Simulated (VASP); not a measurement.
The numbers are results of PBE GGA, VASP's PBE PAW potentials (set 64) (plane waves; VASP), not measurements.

Input for VASP

INCAR:
```
ALGO = Normal
EDIFF = 1E-6
ENCUT = 300
GGA = PE
ISIF = 2
ISMEAR = 0
LASPH = .TRUE.
LCHARG = .FALSE.
LMAXMIX = 4
LREAL = .FALSE.
LWAVE = .FALSE.
NELM = 100
PREC = Accurate
SIGMA = 0.2
SYSTEM = TcSb
```

**POSCAR**
```
TcSb
3.7576060
  1.0000000000   0.0000000000   0.0000000000
 -0.5000000000   0.8660253363   0.0000000000
  0.0000000000   0.0000000000   0.9759503790
Tc Sb
1 1
Cart
  0.0000000000   0.0000000000   0.0000000000
  0.5000005000   0.2886748234   0.4879751895
```

File KPOINTS:
```
Automatic mesh
0
Gamma
2 2 2
```

POTCAR, in this order: Tc_pv Sb (PBE.64 set). Program: vasp_std.

At this cut-off the stress carries a Pulay error, which pulls relaxed volumes low. Gaps are read on the run's mesh, which can miss a band edge. Unless said otherwise, spin-orbit coupling is left out, though it shifts the bands of the heavy elements here.

Problem. Predict the energy per atom (σ→0), pressure, band gap (on the k-mesh).

Solution. 
| Property | Result |
|---|---|
| energy per atom (σ→0) | -6.387 eV/atom |
| band gap (on the k-mesh) | none (metal, semimetal or under 0.01 eV) |
| pressure | -12.33 GPa |

### OSZICAR
```
...
DAV:   8    -0.128235346134E+02    0.18405E-01   -0.95729E-02   124   0.307E+00    0.581E-01
DAV:   9    -0.128203812189E+02    0.31534E-02   -0.60155E-03   119   0.754E-01    0.225E-01
DAV:  10    -0.128204826481E+02   -0.10143E-03   -0.72162E-04   124   0.241E-01    0.179E-01
DAV:  11    -0.128203105125E+02    0.17214E-03   -0.39649E-04   119   0.203E-01    0.265E-02
DAV:  12    -0.128203052732E+02    0.52394E-05   -0.26852E-05   119   0.341E-02    0.197E-02
DAV:  13    -0.128203031939E+02    0.20793E-05   -0.10513E-06    85   0.860E-03    0.130E-03
DAV:  14    -0.128203034281E+02   -0.23424E-06   -0.66200E-08    67   0.243E-03
   1 F= -.12820303E+02 E0= -.12773494E+02  d E =-.936192E-01
```

The structure was generated: TcSb was put into an ordered model structure, which need not be its known phase. The cell was not relaxed at this level. The k-mesh is coarse (spacing up to 0.97 per Å, 2π included), so the numbers may not be converged in it. The run is one of a series of settings (KPOINTS 2×2×2 Γ-centred mesh against the base run), some of them coarse on purpose.
